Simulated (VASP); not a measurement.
These are PBE GGA, VASP's PBE PAW potentials (set 64) (plane waves; VASP) values and carry that method's errors.

A VASP calculation is set up with these files.

POSCAR:
```
GaP
1
    0.0000000000     2.5950860767     2.5950860767
    2.5950860767     0.0000000000     2.5950860767
    2.5950860767     2.5950860767     0.0000000000
Ga P
1 1
Direct
  0.0000000000   0.0000000000   0.0000000000
  0.2500000000   0.2500000000   0.2500000000
```

### KPOINTS
```
Automatic mesh
0
Gamma
9 9 9
0 0 0
```

INCAR:
```
SYSTEM  =  GaP
PREC  =  Accurate; ENCUT  =  500; LREAL  =  .FALSE.
LASPH  =  .TRUE.
EDIFF  =  1E-6; NELM  =  100; ALGO  =  Normal
LMAXMIX  =  4
ISMEAR  =  0; SIGMA  =  0.05
GGA  =  PE
IBRION  =  2; NSW  =  40; ISIF  =  3
EDIFFG  =  -0.02; PSTRESS  =  300
LWAVE  =  .FALSE.; LCHARG  =  .FALSE.
```

POTCAR, in this order: Ga_d P (PBE.64 set). Program: vasp_std.

Energy and stress use the plane-wave basis of the starting cell.

Question: Predict the energy per atom (σ→0), volume per atom.

Answer: 
- energy per atom (σ→0) = -4231 meV/atom
- volume per atom = 16.50 Å³/atom

OSZICAR:
```
...
   3 F= -.22841947E+01 E0= -.22841947E+01  d E =-.635921E-01
       N       E                     dE             d eps       ncg     rms          rms(c)
DAV:   1    -0.846277952391E+01    0.12428E-01   -0.86180E-03  1225   0.229E+00    0.161E-01
DAV:   2    -0.846222961663E+01    0.54991E-03   -0.96937E-04  1175   0.977E-01    0.709E-02
DAV:   3    -0.846209784912E+01    0.13177E-03   -0.12844E-04  1230   0.306E-01    0.183E-02
DAV:   4    -0.846208516543E+01    0.12684E-04   -0.18197E-05  1164   0.672E-02    0.647E-03
DAV:   5    -0.846208430627E+01    0.85916E-06   -0.63287E-07   495   0.134E-02
   4 F= -.22842705E+01 E0= -.22842705E+01  d E =-.636679E-01
```

The compound is GaP in the zinc blende structure. This run relaxes it under an external pressure of 30 GPa, where zinc blende is no longer the stable phase of GaP but a compressed, metastable one. The F and E0 in the OSZICAR's summary lines include the pressure–volume term; the energy in the answer doesn't. Symmetry was kept, so distortions that lower it aren't found.
